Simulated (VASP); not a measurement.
Take NiO (rock salt, AFM-II order), without spin-orbit terms, in VASP with PAW potentials, and its band gap. mBJ is a potential without an energy functional, so only the levels count.

One run gives 2.31 eV. Which level is it?
A) r2SCAN (own cell)
B) mBJ (TB09) (PBE cell)
C) PBE+U (Dudarev, U = 6.2 eV on Ni, own cell)
D) LDA (own cell)

A, r2SCAN (own cell).  The others give 4.44 (mBJ (TB09) (PBE cell)), 3.38 (PBE+U (own cell)), 0.38 (LDA (own cell)).

Only levels that ran to the end are used. Left out are those held back, those with too coarse a band path, GW runs whose mesh misses a band edge, hybrids' fits of cells that aren't cubic and levels without matching references; a question may draw on a part of the rest.

The compound is NiO in the rock salt, AFM-II order structure.
